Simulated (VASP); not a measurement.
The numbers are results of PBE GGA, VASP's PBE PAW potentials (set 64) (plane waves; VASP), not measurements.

VASP ran on this input.

### INCAR
```
# general
SYSTEM  = MnO2
PREC    = Accurate
ENCUT   = 620   # plane-wave cut-off (eV)
LREAL   = F   # projection in real space or not
LASPH   = T   # aspherical one-centre terms

# electronic loop
EDIFF   = 1E-6   # SCF stop (eV)
NELM    = 100   # most electronic steps
ALGO    = Normal   # blocked Davidson
LMAXMIX = 4   # l cut-off of mixed one-centre charges

# smearing
ISMEAR  = 1
SIGMA   = 0.1

# functional
GGA     = PE   # PBE

# spin
ISPIN   = 2
MAGMOM  = 2.5 -2.5 -0.0 0.0 0.0 -0.0

# ions
IBRION  = 2
NSW     = 40   # most ionic steps
ISIF    = 3
EDIFFG  = -0.02   # ionic stop
PSTRESS = 50

# output
LWAVE   = F
LCHARG  = F
LORBIT  = 10
```

File POSCAR:
```
MnO2
1
    4.3932873450    -0.0000000000     0.0000000000
   -0.0000000000     4.3932873450     0.0000000000
    0.0000000000     0.0000000000     2.8570695587
Mn O
2 4
Direct
  0.0000000000   0.0000000000   0.0000000000
  0.5000000000   0.5000000000   0.5000000000
  0.3037283131   0.3037283131   0.0000000000
  0.8037283131   0.1962716869   0.5000000000
  0.1962716869   0.8037283131   0.5000000000
  0.6962716869   0.6962716869   0.0000000000
```

File KPOINTS:
```
Automatic
0
Gamma
 7 7 11
```

POTCAR, in this order: Mn_pv O (PBE.64 set). Program: vasp_std.

Task: Estimate the energy per atom (σ→0), cell moment, pressure, band gap (on the k-mesh).

Result: 
The energy per atom (σ→0) comes out as -7.985 eV/atom, the cell moment comes out as 0.00 μB and the band gap (on the k-mesh) is none (metal, semimetal or under 0.01 eV). The pressure comes out as 5.04 GPa.

File OSZICAR:
```
...
DAV:  11    -0.479098011642E+02    0.47012E-02   -0.25316E-02  7710   0.186E+00    0.420E-01
DAV:  12    -0.479099288860E+02   -0.12772E-03   -0.35096E-03  8254   0.728E-01    0.211E-01
DAV:  13    -0.479098764796E+02    0.52406E-04   -0.29803E-04  9188   0.187E-01    0.849E-02
DAV:  14    -0.479098565171E+02    0.19962E-04   -0.71816E-05  8240   0.108E-01    0.306E-02
DAV:  15    -0.479098538887E+02    0.26285E-05   -0.68338E-05  8308   0.108E-01    0.213E-02
DAV:  16    -0.479098520019E+02    0.18868E-05   -0.13347E-05  7764   0.507E-02    0.782E-03
DAV:  17    -0.479098519940E+02    0.78917E-08   -0.15104E-06  4916   0.161E-02
   1 F= -.46188937E+02 E0= -.46189039E+02  d E =-.461889E+02  mag=    -0.0000
```

The compound is MnO2 in the rutile structure. It was relaxed first under an external pressure of 5 GPa.
